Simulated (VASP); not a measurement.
Computed with PBE GGA, VASP's PBE PAW potentials (set 64) (plane waves; VASP 6.6.1).

VASP ran on this input.

**INCAR**
```
ALGO = Fast
EDIFF = 1E-6
ENCUT = 400
GGA = PE
ISMEAR = 0
ISPIN = 2
ISYM = 0
LASPH = .True.
LCHARG = .False.
LHYPERFINE = .True.
LMAXMIX = 4
LORBIT = 11
LREAL = Auto
LWAVE = .True.
MAGMOM = 72*0.0139
NELECT = 285.0
NELM = 100
NELMIN = 4
NUPDOWN = 1
PREC = Normal
SIGMA = 0.05
SYSTEM = Ga36N35Si
```

File KPOINTS:
```
Automatic mesh
0
Gamma
1 1 1
0 0 0
```

File POSCAR:
```
Ga36N35Si
1.0
  4.8683178927  -8.4321738171   0.0000000000
  4.8683178927   8.4321738171   0.0000000000
  0.0000000000   0.0000000000  10.5562839806
Ga N Si
36 35 1
Cart
  1.6321025609  -0.9431513184   2.5907695197
  1.6112599201   0.9446241679   0.0207743932
  1.5846758184  -0.9001958662   7.9562920173
  1.6066358769   0.9554890997   5.2882073955
  3.2569437463   1.8713136501   2.6013306574
  3.2542027713   3.7500185238   0.0206827731
  3.2039581213   1.9017598721   7.9623791897
  3.2654088480   3.7534309361   5.2868150976
  4.8710137895   4.6829591821   2.6281505753
  4.8695928721   6.5508742420   0.0176891292
  4.8765546922   4.6875675295   7.9346322422
  4.8599735608   6.5431230776   5.2824148648
  3.2459640001  -3.7376413828   2.5899927672
  3.2114968741  -1.8939036191  10.4566309888
  3.2596142567  -3.8004817256   7.9552900845
  2.9754849988  -2.0305589308   5.4755672991
  4.8712172481  -0.9393371721   2.2092149808
  4.8679531968   0.9808801737  10.4576537291
  4.8838440368  -0.9313874772   7.9212088408
  4.8280992333   1.2104483488   5.4658709026
  6.4773224555   1.8652475763   2.5932369761
  6.4878176755   3.7494660444   0.0154991943
  6.5384749914   1.8980155636   7.9537722861
  6.4760637324   3.7447634919   5.2828120492
  4.8648071349  -6.5611536109   2.6448980998
  4.8706356638  -4.6997093489   0.0209939628
  4.8702378224  -6.5589676744   7.9302388614
  4.8789474082  -4.7107155314   5.2889502866
  6.4987063744  -3.7416761577   2.6010941133
  6.5318577084  -1.8992158490  10.4581191883
  6.4971005670  -3.8005064960   7.9630532749
  6.7146046576  -2.0529086629   5.4687758167
  8.1014969194  -0.9483677554   2.5941390792
  8.1246339857   0.9419654790   0.0188390811
  8.1624348978  -0.9102967790   7.9559418210
  8.1166549738   0.9366766939   5.2946587734
  1.6251773505  -0.9294499314   4.6077134904
  1.6226081551   0.9368768721   2.0094829582
  1.5943786233  -0.9188319079   9.9087110136
  1.6229318130   0.9437409120   7.2586466326
  3.2163990415   1.9021683637   4.6094759053
  3.2526490243   3.7483645462   2.0008999086
  3.2139365674   1.8906710930   9.9142430575
  3.2597674738   3.7531268761   7.2589071828
  4.8787920830   4.6880164560   4.6216869744
  4.8693990960   6.5554157712   2.0027950202
  4.8720196287   4.6849000392   9.9108349770
  4.8781453435   6.5577496232   7.2507128072
  3.2558332980  -3.7509394901   4.6078298291
  3.1907799163  -1.9057694222   1.8683705843
  3.2487086399  -3.7809737068   9.9081608148
  3.2177004640  -1.8902263321   7.3680211755
  4.8665185999   0.9982660226   1.8654892761
  4.8715707104  -0.9372786609   9.8998888495
  4.8695856703   0.9854687013   7.3817095058
  6.4869132034   1.8662658760   4.6111302460
  6.4916482715   3.7467768455   2.0013588684
  6.5226137245   1.8910257182   9.9083076274
  6.4966327606   3.7535329822   7.2506329003
  4.8529605161  -6.5689864215   4.6303292943
  4.8694835121  -4.6858612387   2.0092969870
  4.8676842402  -6.5598000033   9.9118470249
  4.8758127922  -4.6893886742   7.2593405984
  6.5051095390  -3.7930252066   4.6101223004
  6.5474770925  -1.9112671801   1.8658863560
  6.4927010010  -3.7856595594   9.9148408556
  6.5381274349  -1.9006343953   7.3838551433
  8.1063467065  -0.9391331287   4.6109788520
  8.1107013336   0.9334031655   2.0076878726
  8.1468323863  -0.9204906135   9.9102406171
  8.1194634758   0.9379821521   7.2626434222
  4.9117527903  -0.9209322014   4.4756512120
```

POTCAR, in this order: Ga N Si (PBE.64 set). Program: vasp_gam. Read from the step before: WAVECAR.

The resulting files:

OSZICAR:
```
       N       E                     dE             d eps       ncg     rms          rms(c)
DAV:   1    -0.431865618449E+03   -0.43187E+03   -0.18258E-05   864   0.130E-02    0.579E-03
RMM:   2    -0.431865617053E+03    0.13956E-05   -0.68708E-06   649   0.468E-03    0.177E-03
RMM:   3    -0.431865617226E+03   -0.17243E-06   -0.30937E-06   625   0.288E-03    0.131E-03
RMM:   4    -0.431865617233E+03   -0.68430E-08   -0.35301E-07   484   0.119E-03
   1 F= -.43186562E+03 E0= -.43186551E+03  d E =-.222404E-03  mag=     1.0000
```

### OUTCAR
```
------------------------ aborting loop because EDIFF is reached ----------------------------------------
  FORCE on cell =-STRESS in cart. coord.  units (eV):
  Direction    XX          YY          ZZ          XY          YZ          ZX
  --------------------------------------------------------------------------------------
  Total      -12.9332487     -9.7174830     -7.7012564     -2.5913309      0.0975644      0.2058805
  in kB      -23.9088491    -17.9640738    -14.2368079     -4.7904235      0.1803609      0.3805978
  external PRESSURE =     -18.7032436 kB  Pullay stress =       0.0000000 kB
  volume of cell :      866.68
      direct lattice vectors                 reciprocal lattice vectors
     4.868317893 -8.432173817  0.000000000     0.102704879 -0.059296690  0.000000000
     4.868317893  8.432173817  0.000000000     0.102704879  0.059296690  0.000000000
     0.000000000  0.000000000 10.556283981     0.000000000  0.000000000  0.094730305
 POSITION                                       TOTAL-FORCE (eV/Angst)
 -----------------------------------------------------------------------------------
      1.63210     -0.94315      2.59077         0.009791      0.001379      0.005084
      1.61126      0.94462      0.02077         0.001698     -0.003014      0.000272
      1.58468     -0.90020      7.95629         0.005712      0.005570      0.018635
      1.60664      0.95549      5.28821         0.000193     -0.000146      0.002324
      3.25694      1.87131      2.60133        -0.002454     -0.002350     -0.008832
      3.25420      3.75002      0.02068        -0.010089      0.002628     -0.009120
      3.20396      1.90176      7.96238        -0.003753      0.004396      0.008385
      3.26541      3.75343      5.28682        -0.006109      0.012112      0.010239
      4.87101      4.68296      2.62815         0.000241      0.000876     -0.008190
      4.86959      6.55087      0.01769        -0.003773      0.006773     -0.003714
      4.87655      4.68757      7.93463        -0.010449     -0.000594      0.003828
      4.85997      6.54312      5.28241         0.006108     -0.000286     -0.002761
      3.24596     -3.73764      2.58999         0.011478      0.003183      0.007819
      3.21150     -1.89390     10.45663        -0.000845      0.000812     -0.004582
      3.25961     -3.80048      7.95529         0.000467     -0.000891      0.021588
      2.97548     -2.03056      5.47557         0.003188     -0.001415      0.010625
      4.87122     -0.93934      2.20921         0.008920      0.008263     -0.021767
      4.86795      0.98088     10.45765         0.003936      0.003058      0.002841
      4.88384     -0.93139      7.92121        -0.010390      0.004331      0.003418
      4.82810      1.21045      5.46587        -0.001925     -0.001650      0.009177
      6.47732      1.86525      2.59324        -0.002273      0.003178      0.000089
      6.48782      3.74947      0.01550         0.004672      0.001623     -0.006995
      6.53847      1.89802      7.95377        -0.006145      0.000533      0.003902
      6.47606      3.74476      5.28281         0.001907      0.007585     -0.003537
      4.86481     -6.56115      2.64490        -0.003384     -0.005950     -0.008057
      4.87064     -4.69971      0.02099        -0.000396      0.009984     -0.018290
      4.87024     -6.55897      7.93024        -0.007972      0.005759      0.000070
      4.87895     -4.71072      5.28895         0.003012     -0.001632      0.000202
      6.49871     -3.74168      2.60109        -0.003809     -0.003978      0.001027
      6.53186     -1.89922     10.45812         0.001099      0.002114     -0.007419
      6.49710     -3.80051      7.96305        -0.000602     -0.007636      0.007720
      6.71460     -2.05291      5.46878        -0.007169      0.002227     -0.002953
      8.10150     -0.94837      2.59414         0.004220      0.004542     -0.014271
      8.12463      0.94197      0.01884        -0.003378     -0.007861     -0.004330
      8.16243     -0.91030      7.95594        -0.011385     -0.010106      0.003289
      8.11665      0.93668      5.29466         0.004166     -0.002724     -0.000621
      1.62518     -0.92945      4.60771         0.003239      0.000476      0.011950
      1.62261      0.93688      2.00948         0.004428      0.000009      0.001911
      1.59438     -0.91883      9.90871         0.023096     -0.011660      0.000006
      1.62293      0.94374      7.25865        -0.000051     -0.002371      0.004591
      3.21640      1.90217      4.60948        -0.005046     -0.009873      0.005208
      3.25265      3.74836      2.00090         0.010266     -0.002148     -0.004895
      3.21394      1.89067      9.91424         0.010193     -0.006503     -0.006174
      3.25977      3.75313      7.25891        -0.009935     -0.001977     -0.000456
      4.87879      4.68802      4.62169        -0.008256     -0.003097      0.006775
      4.86940      6.55542      2.00280         0.003117      0.004102      0.001209
      4.87202      4.68490      9.91083         0.002797     -0.000394      0.011001
      4.87815      6.55775      7.25071        -0.007356      0.004695      0.002712
      3.25583     -3.75094      4.60783        -0.001390      0.002424      0.009632
      3.19078     -1.90577      1.86837         0.007683     -0.000077     -0.006333
      3.24871     -3.78097      9.90816         0.003859      0.011338     -0.001955
      3.21770     -1.89023      7.36802         0.005428     -0.004925      0.004804
      4.86652      0.99827      1.86549        -0.001495      0.011152     -0.005085
      4.87157     -0.93728      9.89989         0.000661     -0.001371      0.001941
      4.86959      0.98547      7.38171        -0.006807      0.001300     -0.012500
      6.48691      1.86627      4.61113         0.006727     -0.006918      0.004070
      6.49165      3.74678      2.00136         0.002464     -0.003137     -0.000830
      6.52261      1.89103      9.90831        -0.012267     -0.008899      0.005287
      6.49663      3.75353      7.25063         0.006273     -0.009244      0.009761
      4.85296     -6.56899      4.63033         0.009365      0.007691     -0.004025
      4.86948     -4.68586      2.00930         0.005918      0.002499      0.004810
      4.86768     -6.55980      9.91185        -0.005479      0.002742      0.009168
      4.87581     -4.68939      7.25934         0.000707     -0.001650      0.002328
      6.50511     -3.79303      4.61012         0.002304     -0.001728      0.002078
      6.54748     -1.91127      1.86589         0.006463     -0.002073     -0.014463
      6.49270     -3.78566      9.91484        -0.006359      0.002652     -0.006752
      6.53813     -1.90063      7.38386         0.000179     -0.000253     -0.015806
      8.10635     -0.93913      4.61098        -0.000418     -0.004332      0.013843
      8.11070      0.93340      2.00769        -0.001000     -0.010377     -0.002806
      8.14683     -0.92049      9.91024        -0.010675     -0.007855     -0.001526
      8.11946      0.93798      7.26264        -0.010180     -0.001717     -0.007897
      4.91175     -0.92093      4.47565        -0.002956      0.010806     -0.016675
 -----------------------------------------------------------------------------------
    total drift:                                0.191537     -0.016320     -0.184339
  FREE ENERGIE OF THE ION-ELECTRON SYSTEM (eV)
  ---------------------------------------------------
  free  energy   TOTEN  =      -431.8656172327 eV

  energy  without entropy=     -431.8653948286  energy(sigma->0) =     -431.86550603

 total charge

# of ion       s       p       d       tot
------------------------------------------
    1        0.980   1.338   0.358   2.676
    2        0.984   1.349   0.362   2.695
    3        0.990   1.363   0.368   2.721
    4        0.980   1.332   0.354   2.666
    5        0.979   1.335   0.357   2.671
    6        0.986   1.355   0.364   2.705
    7        0.990   1.368   0.370   2.728
    8        0.998   1.370   0.369   2.737
    9        0.984   1.353   0.363   2.700
   10        0.985   1.352   0.363   2.701
   11        0.982   1.330   0.353   2.665
   12        0.996   1.336   0.351   2.683
...
```
(Selected blocks of OUTCAR.)

At this cut-off the stress carries a Pulay error, which pulls relaxed volumes low. The cell is charged, with a uniform compensating background.  The supercell is sampled at Γ alone, which is coarse: total energies, pressure and levels can be off, energies of defects by several tenths of an eV.

The cell is a supercell with a defect, built from GaN (wurtzite): Si_N, charge +2.
